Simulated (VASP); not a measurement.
Data:

```xyz
1
Lattice="0.0000 2.0993 2.0088 2.0883 0.0000 2.0088 2.0883 2.0993 0.0000" Properties=species:S:1:pos:R:3 pbc="T T T"
Ag     0.0000     0.0000     0.0000
```

These are PBE GGA, VASP's PBE PAW potentials (set 64) (plane waves; VASP 6.6.1) values and carry that method's errors. Numerical set-up: 400 eV cut-off, 14×14×14 Γ-centred mesh, first-order Methfessel-Paxton smearing of 0.10 eV, potentials Ag.

**Question.** What does the run give for the energy per atom (σ→0), band gap (on the k-mesh) with the smallest direct gap where there is one?

**Answer.** 
```
Quantity                                                    Result
------------------------  ----------------------------------------
band gap (on the k-mesh)  none (metal, semimetal or under 0.01 eV)
energy per atom (σ→0)                               -2.715 eV/atom
```

Total energies compare only between runs with the same potentials, cut-off and functional.

The compound is Ag in the fcc structure. The cell was not relaxed at this level, and the lattice is strained from cubic to orthorhombic (Fmmm).
